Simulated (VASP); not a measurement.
# Sc5Al3Fe3Co9 in VASP: a series of runs

Sc5Al3Fe3Co9 is run at these levels: PBE; tasks: single point.

All numbers are computed with VASP 6.6.1; they aren't measurements. Logs are shortened: lines on timing, memory, paths and dates and some standing lists are left out, and cuts for length are marked.

### Step 1. The cell of the first run

The cell holds a disordered packing, 20 atoms: a = 6.776 Å, b = 6.284 Å, c = 7.026 Å, α = 87.94°, β = 92.17°, γ = 87.54°.

### Step 2. Single point, PBE

The input, INCAR:

```
SYSTEM = Sc5Al3Fe3Co9
PREC = Accurate
ENCUT = 520
EDIFF = 1E-6
ISMEAR = -1
SIGMA = 0.2077
LREAL = Auto
LASPH = .True.
NELM = 60
ALGO = Normal
ISIF = 2
LWAVE = .False.
LCHARG = .True.
GGA = PE
LELF = .True.
LVHAR = .True.
ISYM = 0
NBANDS = 100
```

The input, KPOINTS:

```
Automatic mesh
0
Gamma
  1 1 1
  0.25 0.25 0.25
```

The input, POSCAR:

```
Sc5Al3Fe3Co9
1.0
    6.7732930000      0.1414810000     -0.1319230000
    0.1414810000      6.2815280000      0.1206830000
   -0.1319230000      0.1206830000      7.0232830000
Co Sc Al Fe
9 5 3 3
Direct
    0.5490224319      0.2580778613      0.2349166445
    0.7203475596      0.5685382271      0.1502424881
    1.0568545396      0.4661735238      0.8823870834
    0.5198579716      0.0563370455      0.5572719054
    0.7838430085      0.3112096451      0.4966731666
    0.2459427621      0.7790146590      0.6821870457
    0.9044215433      0.2333891423      0.1452077186
    0.3750634708      0.8835596218      0.3377703664
    0.9776180748      0.8609074166      0.0158479189
    0.5869644633      0.3507718205      0.8888051239
    0.3492766685      0.6450521139      0.0261351852
    0.8281440971      0.7026372645      0.6653687287
    0.1384442476      0.5012568444      0.4379810412
    0.5100349410      0.5377975736      0.4953740743
    0.0654197727     -0.0030047967      0.4308813984
    0.9091580036      0.1406546651      0.8032299459
    0.2876040490      0.1288004519      0.0416781673
    0.2380043366      0.2167244181      0.7144204915
    0.5699462652      0.9497346735      0.9452821695
    0.7052600292      0.9202146687      0.2607483924
```

Potentials or basis: VASP PAW PBE potentials, release 64 (Co, Sc_sv, Al, Fe).

Launch:

```console
> cat potpaw_PBE.64/Co/POTCAR potpaw_PBE.64/Sc_sv/POTCAR potpaw_PBE.64/Al/POTCAR potpaw_PBE.64/Fe/POTCAR > POTCAR
> mpirun -np 1 vasp_std > vasp.out
```

OUTCAR:

```text
SYSTEM = Sc5Al3Fe3Co9
   PREC = Accurate
   ENCUT = 520
   EDIFF = 1E-6
   ISMEAR = -1
   LREAL = Auto
   LASPH = .True.
   NELM = 60
   ISIF = 2
   GGA = PE
   ISYM = 0

 ion  position               nearest neighbor table
   1  0.549  0.258  0.235-  20 2.33  17 2.38   2 2.38   5 2.43  10 2.51   7 2.51   4 2.57  14 2.60
                             8 2.76  19 2.86  11 3.03
   2  0.720  0.569  0.150-  20 2.37   1 2.38   7 2.40  10 2.49  11 2.65   9 2.75  14 2.86  19 2.88
                             5 2.88   3 3.07
   3  0.057  0.466  0.882-  18 2.33  16 2.39  11 2.52  12 2.53   7 2.59   9 2.72  17 2.76   6 2.76
                             2 3.07  13 3.19
   4  0.520  0.056  0.557-   8 2.15  18 2.44   5 2.49   1 2.57  20 2.62   6 2.75  19 2.79  14 3.04
                            12 3.04  10 3.06  16 3.17  15 3.21
   5  0.784  0.311  0.497-  14 2.29   1 2.43  16 2.48   4 2.49   7 2.68  15 2.75  13 2.77  12 2.79
                             2 2.88  20 3.07  10 3.12
   6  0.246  0.779  0.682-  15 2.45  11 2.59  13 2.60   8 2.67  14 2.70   4 2.75   3 2.76  18 2.77
                            12 2.89   9 3.07  19 3.07
   7  0.904  0.233  0.145-   2 2.40  16 2.49   1 2.51  20 2.56   9 2.58   3 2.59  15 2.63   5 2.68
                            17 2.78  10 2.81  13 3.13
   8  0.375  0.884  0.338-   4 2.15  15 2.31  20 2.34  14 2.52  17 2.58   6 2.67  11 2.70   1 2.76
                            13 3.02  19 3.12
   9  0.978  0.861  0.016-  16 2.29   7 2.58  20 2.59   3 2.72  17 2.75   2 2.75  11 2.81  19 2.82
                            12 2.86   6 3.07  15 3.11
  10  0.587  0.351  0.889-   2 2.49   1 2.51  19 2.55  16 2.60  11 2.63  17 2.74  18 2.80   7 2.81
                            14 2.98   4 3.06   5 3.12  12 3.21
  11  0.349  0.645  0.026-   3 2.52  19 2.54   6 2.59  10 2.63   2 2.65   8 2.70   9 2.81   1 3.03
                            17 3.06  17 3.29  13 3.39
  12  0.828  0.703  0.665-   3 2.53  14 2.69   5 2.79   9 2.86   6 2.89  13 2.96  15 2.99  16 3.02
                             4 3.04  19 3.10  20 3.18  10 3.21
  13  0.138  0.501  0.438-  14 2.56   6 2.60  18 2.64   5 2.77  12 2.96   8 3.02  15 3.13   7 3.13
                             3 3.19  15 3.23  11 3.39
  14  0.510  0.538  0.495-   5 2.29   8 2.52  13 2.56   1 2.60  12 2.69   6 2.70   2 2.86  10 2.98
                             4 3.04  18 3.19  20 3.22
  15  0.065  0.997  0.431-   8 2.31   6 2.45   7 2.63  18 2.72  20 2.75   5 2.75  12 2.99  16 3.01
                             9 3.11  13 3.13   4 3.21  13 3.23  17 3.27
  16  0.909  0.141  0.803-   9 2.29   3 2.39  18 2.40   5 2.48   7 2.49  10 2.60  19 2.84  17 3.01
                            15 3.01  12 3.02   4 3.17
  17  0.288  0.129  0.042-  19 2.31  18 2.35   1 2.38   8 2.58  10 2.74   9 2.75   3 2.76   7 2.78
                            16 3.01  11 3.06  15 3.27  11 3.29
  18  0.238  0.217  0.714-   3 2.33  17 2.35  16 2.40   4 2.44  13 2.64  15 2.72   6 2.77  10 2.80
                            19 3.12  14 3.19
  19  0.570  0.950  0.945-  17 2.31  20 2.36  11 2.54  10 2.55   4 2.79   9 2.82  16 2.84   1 2.86
                             2 2.88   6 3.07  12 3.10  18 3.12   8 3.12
  20  0.705  0.920  0.261-   1 2.33   8 2.34  19 2.36   2 2.37   7 2.56   9 2.59   4 2.62  15 2.75
                             5 3.07  12 3.18  14 3.22

IMPORTANT INFORMATION: All symmetrisations will be switched off!
NOSYMM: (Re-)initialisation of all symmetry stuff for point group C_1.

----------------------------------------------------------------------------------------

                                     Primitive cell

  volume of cell :     298.4640

  direct lattice vectors                    reciprocal lattice vectors
     6.773293000  0.141481000 -0.131923000     0.147764522 -0.003382593  0.002833683
     0.141481000  6.281528000  0.120683000    -0.003382593  0.159326941 -0.002801296
    -0.131923000  0.120683000  7.023283000     0.002833683 -0.002801296  0.142484917

  length of vectors
     6.776054797  6.284280012  7.025558495     0.147830395  0.159387463  0.142540621

  position of ions in fractional coordinates (direct lattice)
     0.549022432  0.258077861  0.234916644
     0.720347560  0.568538227  0.150242488
     0.056854540  0.466173524  0.882387083
     0.519857972  0.056337046  0.557271905
     0.783843008  0.311209645  0.496673167
     0.245942762  0.779014659  0.682187046
[... 12 lines left out ...]
     0.569946265  0.949734673  0.945282169
     0.705260029  0.920214669  0.260748392

  ion indices of the primitive-cell ions
   primitive index   ion index
                 1           1
                 2           2
                 3           3
                 4           4
                 5           5
                 6           6
[... 12 lines left out ...]
                19          19
                20          20

----------------------------------------------------------------------------------------

 KPOINTS: Automatic mesh

Automatic generation of k-mesh.
 Grid dimensions read from file:
 generate k-points for:    1    1    1

 Generating k-lattice:

  Cartesian coordinates                     Fractional coordinates (reciprocal lattice)
     0.147764522 -0.003382593  0.002833683     1.000000000 -0.000000000  0.000000000
    -0.003382593  0.159326941 -0.002801296    -0.000000000  1.000000000 -0.000000000
     0.002833683 -0.002801296  0.142484917    -0.000000000  0.000000000  1.000000000

  Length of vectors
     0.147830395  0.159387463  0.142540621

  Shift w.r.t. Gamma in fractional coordinates (k-lattice)
     0.250000000  0.250000000  0.250000000

 Subroutine IBZKPT returns following result:
 ===========================================

 Found      1 irreducible k-points:

 Following reciprocal coordinates:
            Coordinates               Weight
  0.250000  0.250000  0.250000      2.000000
   k-points           NKPTS =      1   k-points in BZ     NKDIM =      1   number of bands    NBANDS=    100
   number of dos      NEDOS =    301   number of ions     NIONS =     20
   total plane-waves  NPLWV = 129600
   dimension x,y,z NGX =    50 NGY =   48 NGZ =   54
   dimension x,y,z NGXF=   100 NGYF=   96 NGZF=  108
   ions per type =               9   5   3   3
   NGX,Y,Z   is equivalent  to a cutoff of  12.27, 12.70, 12.78 a.u.
   NGXF,Y,Z  is equivalent  to a cutoff of  24.53, 25.40, 25.56 a.u.
 SYSTEM =  Sc5Al3Fe3Co9
   PREC   = accura    normal or accurate (medium, high low for compatibility)
   ISTART =      0    job   : 0-new  1-cont  2-samecut
   ICHARG =      2    charge: 1-file 2-atom 10-const
   ISPIN  =      1    spin polarized calculation?
   LNONCOLLINEAR =      F non collinear calculations
   LSORBIT =      F    spin-orbit coupling
   LASPH  =      T    aspherical Exc in radial PAW
   ENCUT  =  520.0 eV  38.22 Ry    6.18 a.u.  12.60 11.68 13.06*2*pi/ulx,y,z
   NELM   =     60;   NELMIN=  2; NELMDL= -5     # of ELM steps
   EDIFF  = 0.1E-05   stopping-criterion for ELM
   LREAL  =      T    real-space projection
   EDIFFG = 0.1E-04   stopping-criterion for IOM
   NSW    =      0    number of steps for IOM
   IBRION =     -1    ionic relax: 0-MD 1-quasi-New 2-CG
   NFREE  =      0    steps in history (QN), initial steepest desc. (CG)
   ISIF   =      2    stress and relaxation
   ISYM   =      0    0-nonsym 1-usesym 2-fastsym
   POTIM  = 0.5000    time-step for ionic-motion
   TEBEG  =    0.0;   TEEND  =   0.0 temperature during run
   PSTRESS=    0.0 pullay stress
   NELECT =     169.0000    total number of electrons
   NUPDOWN=      -1.0000    fix difference up-down
   EMIN   =  10.00;   EMAX   =-10.00  energy-range for DOS
   EFERMI =   0.00;   METHOD = LEGACY
   ISMEAR =    -1;   SIGMA  =   0.21  broadening in eV -4-tet -1-fermi 0-gaus
   EFERMI_NEDOS =   21; number of points for ismear=-14 and -15
   IALGO  =     38    algorithm
   IMIX   =      4    mixing-type and parameters
     AMIX     =   0.40;   BMIX     =  1.00
     AMIX_MAG =   1.60;   BMIX_MAG =  1.00
  volume/ion in A,a.u.               =      14.92       100.71
  Fermi-wavevector in a.u.,A,eV,Ry     =   1.354378  2.559403 24.957693  1.834339
  Thomas-Fermi vector in A             =   2.481554
   LORBIT       =      0    0 simple, 1 ext, 2 COOP (PROOUT), +10 PAW based schemes
   GGA     = PE    functional components
   LHFCALC =     F    Hartree Fock is set to
   AEXX    =    0.0000 exact exchange contribution
   IVDW    =     0    specifies the selected vdW correction
   LEPSILON=     F    determine dielectric tensor
   LRPA    =     F    only Hartree local field effects (RPA)
 non-spin polarized calculation
  energy-cutoff  :      520.00
  volume of cell :      298.46
 maximum number of plane-waves:      8036
 NGX is ok and might be reduce to    50
   NGX = 25   NGY = 23   NGZ = 27

 number of electron     168.9999994 magnetization

 Free energy of the ion-electron system (eV)
  ---------------------------------------------------
  ext. energy  EPLUGINS =         0.00000000
  ---------------------------------------------------
  free energy    TOTEN  =      -128.64139752 eV

  energy without entropy =     -124.36619167  energy(sigma->0) =     -126.50379460

 E-fermi :   6.5179     XC(G=0): -11.5194

 val. band max:        6.4940193640   @ k =   0.2500   0.2500   0.2500
 cond. band min:       6.5970265236   @ k =   0.2500   0.2500   0.2500
 fundamental gap:      0.1030071597
 Fermi energy:         6.5178896225

 k-point     1 :       0.2500    0.2500    0.2500
  band No.  band energies     occupation
      1     -42.8120      2.00000
      2     -42.7370      2.00000
      3     -42.3817      2.00000
      4     -42.2356      2.00000
      5     -42.1418      2.00000
      6     -21.8552      2.00000
[... 88 lines left out ...]
     95       7.3422      0.03709
     96       7.4587      0.02134
 [bands above 96 left out]

------------------------ aborting loop because EDIFF is reached ----------------------------------------

  FORCE on cell =-STRESS in cart. coord.  units (eV):
  Direction    XX          YY          ZZ          XY          YZ          ZX
  --------------------------------------------------------------------------------------
  -------------------------------------------------------------------------------------
  Total        1.8979591    -11.7573838    -12.8530076     -0.6007378      2.8115435      1.9967459
  in kB       10.1883893    -63.1145337    -68.9959259     -3.2248065     15.0925801     10.7186844
  external PRESSURE =     -40.6406901 kB  Pullay stress =       0.0000000 kB

 VOLUME and BASIS-vectors are now :
 -----------------------------------------------------------------------------
  energy-cutoff  :      520.00
  volume of cell :      298.46
      direct lattice vectors                 reciprocal lattice vectors
     6.773293000  0.141481000 -0.131923000     0.147764522 -0.003382593  0.002833683
     0.141481000  6.281528000  0.120683000    -0.003382593  0.159326941 -0.002801296
    -0.131923000  0.120683000  7.023283000     0.002833683 -0.002801296  0.142484917

 POSITION                                       TOTAL-FORCE (eV/Angst)
 -----------------------------------------------------------------------------------
      3.72421      1.72715      1.60860        -0.016969     -0.652297      0.382913
      4.93974      3.69134      1.02878         0.875718      1.035665      0.393437
      0.33464      3.04282      6.24601        -0.233648      0.057487      0.127995
      3.45560      0.49469      3.85210         0.650287      0.398626      1.247797
      5.28771      2.12571      3.42243         1.134860     -0.917754     -0.212476
      1.68606      5.01053      4.85276        -0.107795      0.806322      0.279542
[... 12 lines left out ...]
      3.87008      6.16050      6.67841         1.546604     -0.467446     -0.647389
      4.87273      5.91160      1.84932         1.263413     -0.017698      0.348339
 -----------------------------------------------------------------------------------
    total drift:                                0.000259      0.006842      0.003266

  FREE ENERGIE OF THE ION-ELECTRON SYSTEM (eV)
  ---------------------------------------------------
  free  energy   TOTEN  =      -128.6413975195 eV

  energy  without entropy=     -124.3661916742  energy(sigma->0) =     -126.50379460
```

Wall time 7.2 min (1 thread of Intel Xeon Platinum 8488C (Sapphire Rapids), shared host); peak memory 0.35 GiB.

Results:

```yaml
Free_energy: -128.6414 eV
Pressure: -4.1 GPa
Largest_force: 2.723 eV/Å
Band_gap_on_the_k_mesh: zero (an odd number of electrons rules out a gap without spin polarisation)
```

Forces in eV/Å, atoms in the order of the input:
```
Co  -0.017 -0.652  0.383
Co   0.876  1.036  0.393
Co  -0.234  0.057  0.128
Co   0.650  0.399  1.248
Co   1.135 -0.918 -0.212
Co  -0.108  0.806  0.280
Co  -0.207 -0.328  0.226
Co  -0.276 -0.178 -1.417
Co  -0.200 -0.912  1.078
Sc   0.320 -0.354 -1.257
Sc  -1.045  0.700  1.383
Sc   0.604  1.399  1.194
Sc  -1.897 -0.750 -1.276
Sc  -0.108  0.333 -0.731
Al  -0.912  0.731 -0.469
Al   0.153 -0.754 -0.933
Al  -2.450 -0.075  1.188
Fe   0.905 -0.054 -0.908
Fe   1.547 -0.467 -0.647
Fe   1.263 -0.018  0.348
```

Stress tensor (GPa, compression positive):
```
 1.02 -0.32  1.07
-0.32 -6.31  1.51
 1.07  1.51 -6.90
```

Levels at points of the mesh, in eV from the Fermi level:
```csv
k point,band 82,band 83,band 84,band 85,band 86,band 87,band 88,band 89
"(0.25, 0.25, 0.25)",-0.25,-0.20,-0.14,-0.02,0.08,0.11,0.14,0.25
```

Caveat: the k points lie up to 1.00 Å⁻¹ apart, too coarse for converged energies and pressures of a metal; the atoms stand as in a frame of molecular dynamics; the run has no spin polarisation.

### Step 3. Single point, PBE

The input, INCAR:

```
PREC = Accurate
ENCUT = 520
EDIFF = 1E-7
ISMEAR = -1
SIGMA = 0.2077
LREAL = Auto
LASPH = True
NELM = 100
ALGO = Normal
ISIF = 2
LWAVE = False
LCHARG = True
GGA = PE
LELF = True
LVHAR = True
ISYM = 0
NBANDS = 100
```

KPOINTS is that of step 2.

The input, POSCAR:

```
Sc5Al3Fe3Co9
1.0
    6.7732930000      0.1414810000     -0.1319230000
    0.1414810000      6.2815280000      0.1206830000
   -0.1319230000      0.1206830000      7.0232830000
Co Sc Al Fe
9 5 3 3
Direct
    0.5371990649      0.2506779236      0.2142069953
    0.8509217578      0.5716090882      0.1096943768
    1.1103106541      0.5024329536      0.9013901898
    0.5596496585      0.0607829176      0.5346205182
    0.7781443767      0.3154680257      0.4606292403
    0.2085676352      0.7348552410      0.6678726079
    0.9126471699      0.2493176860      0.1097564695
    0.3232548013      0.8815985317      0.3089144760
    0.9856826466      0.8586656431      0.0627126753
    0.5726651773      0.3441704035      0.8738325355
    0.3631845089      0.7105289891      0.0460756914
    0.8563632189      0.6881181119      0.7039988061
    0.0799350798      0.4889745213      0.4108329913
    0.4831217832      0.5743746063      0.4880080476
    0.0513577156      0.0147659034      0.4387479859
    0.9351621290      0.1661918783      0.7887638671
    0.2245670943      0.1706312101      0.0058276562
    0.2303825017      0.2348744629      0.6889432472
    0.6511011862      0.9863106250      0.8821685381
    0.7332639370      0.8951449401      0.2507484892
```

Potentials or basis: VASP PAW PBE potentials, release 64 (Co, Sc_sv, Al, Fe).

Launch:

```console
> cat potpaw_PBE.64/Co/POTCAR potpaw_PBE.64/Sc_sv/POTCAR potpaw_PBE.64/Al/POTCAR potpaw_PBE.64/Fe/POTCAR > POTCAR
> mpirun -np 1 vasp_std > vasp.out
```

Wall time 7.5 min (1 thread of Intel Xeon Platinum 8488C (Sapphire Rapids), shared host); peak memory 0.35 GiB.

It converged, with:

```
Free energy            : -127.5450 eV
Pressure               : 0.5 GPa
Largest force          : 3.840 eV/Å
Band gap on the k mesh : zero (an odd number of electrons rules out a gap without spin polarisation)
```

Forces on the atoms (eV/Å):
```
Co  -0.165 -0.746  0.422
Co  -2.876  0.495  0.439
Co  -0.401 -0.363  0.239
Co  -0.288 -0.714  0.720
Co   0.141 -0.558 -0.097
Co   0.732  1.263 -0.313
Co  -1.464 -2.511  1.427
Co   1.139  1.730  0.452
Co   1.714  1.585 -0.797
Sc  -0.305  0.906 -0.355
Sc   0.996 -0.379 -0.448
Sc  -0.718  0.971  0.380
Sc   0.378  0.323 -1.473
Sc   1.099  0.043 -0.709
Al  -1.410  0.272 -0.193
Al  -1.647 -0.647 -1.274
Al   2.126 -1.461  2.844
Fe   2.292 -0.002 -2.235
Fe  -0.506 -0.978  0.440
Fe  -0.837  0.772  0.531
```

Stress tensor (GPa, compression positive):
```
 4.82  0.73 -1.71
 0.73 -1.42  0.77
-1.71  0.77 -1.98
```

Levels at points of the mesh, in eV from the Fermi level:
```
           k point  band 81  band 82  band 83  band 84  band 85  band 86  band 87  band 88  band 89  band 90
(0.25, 0.25, 0.25)    -0.31    -0.26    -0.15    -0.10    -0.02     0.05     0.10     0.15     0.23     0.33
```

Caveat: the k points lie up to 1.00 Å⁻¹ apart, too coarse for converged energies and pressures of a metal; the atoms stand as in a frame of molecular dynamics; the run has no spin polarisation. Spin polarisation is off, so any magnetic state and its effect on volume and gap are missing.

(Part 1 of 3 ends here.)
